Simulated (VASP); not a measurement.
```yaml
crystal:
  lattice:
    - [1.77946, -3.08211, 0.00000]
    - [1.77946, 3.08211, 0.00000]
    - [0.00000, 0.00000, 5.52231]
  atoms:
    - { symbol: Tm, position: [0.33333, 0.66667, 0.25000] }
    - { symbol: Tm, position: [0.66667, 0.33333, 0.75000] }
```

Computed with PBE GGA, VASP's PBE PAW potentials (set 64) (plane waves; VASP). Run with 480 eV cut-off, 12×12×6 Γ-centred mesh, first-order Methfessel-Paxton smearing of 0.10 eV, potentials Tm_3.

The 4f electrons are frozen in the core of the lanthanide potential, so the 4f levels and their magnetism are missing from this metal.

Each row applies one change to this cell, which was relaxed at other settings and keeps the small stress of the first row; at a fixed cut-off the stress holds a Pulay part, so it need not integrate to ΔE exactly. Stress is in GPa, positive when the cell is compressed.

| change | ΔE (meV/atom) | σxx | σyy | σzz | largest shear component, with its sign (GPa) | largest force (eV/Å) |
|---|---|---|---|---|---|---|
| none | 0.0 | 0.11 | 0.11 | 0.00 | 0.00 | 0.000 |
| biaxial strain of +3.0 % in the xz plane | 17.8 | -2.96 | -1.19 | -2.95 | 0.00 | 0.030 |
| isotropic strain of -1.0 % | 4.6 | 1.60 | 1.60 | 1.45 | 0.00 | 0.000 |
| atom 2 (Tm) moved by 0.075 Å along z | 6.3 | 0.13 | 0.13 | 0.18 | 0.00 | 0.332 |
| uniaxial strain of -1.5 % along y with the ions relaxed | 2.4 | 0.52 | 1.57 | 0.34 | 0.00 | 0.007 |
| atom 1 (Tm) moved by 0.200 Å along x | (withheld) | (withheld) | (withheld) | (withheld) | (withheld) | (withheld) |
| atom 1 (Tm) moved by -0.075 Å along z | 6.3 | 0.13 | 0.13 | 0.18 | 0.00 | 0.332 |
| atom 1 (Tm) moved by -0.050 Å along x | 0.9 | 0.11 | 0.10 | 0.01 | -0.16 | 0.075 |
| uniaxial strain of -4.0 % along z | (withheld) | (withheld) | (withheld) | (withheld) | (withheld) | (withheld) |

Fill in the missing entries.

- uniaxial strain of -4.0 % along z, ΔE (meV/atom): 15.0
- uniaxial strain of -4.0 % along z, σxx: 1.10
- uniaxial strain of -4.0 % along z, σyy: 1.10
- uniaxial strain of -4.0 % along z, σzz: 3.96
- uniaxial strain of -4.0 % along z, largest shear component, with its sign (GPa): 0.00
- uniaxial strain of -4.0 % along z, largest force (eV/Å): 0.000
- atom 1 (Tm) moved by 0.200 Å along x, ΔE (meV/atom): 15.7
- atom 1 (Tm) moved by 0.200 Å along x, σxx: 0.01
- atom 1 (Tm) moved by 0.200 Å along x, σyy: -0.06
- atom 1 (Tm) moved by 0.200 Å along x, σzz: 0.37
- atom 1 (Tm) moved by 0.200 Å along x, largest shear component, with its sign (GPa): 0.68
- atom 1 (Tm) moved by 0.200 Å along x, largest force (eV/Å): 0.316

Failed runs are left out, and for metals the shear rows, which the mesh's noise covers.

The compound is Tm in the hcp structure.
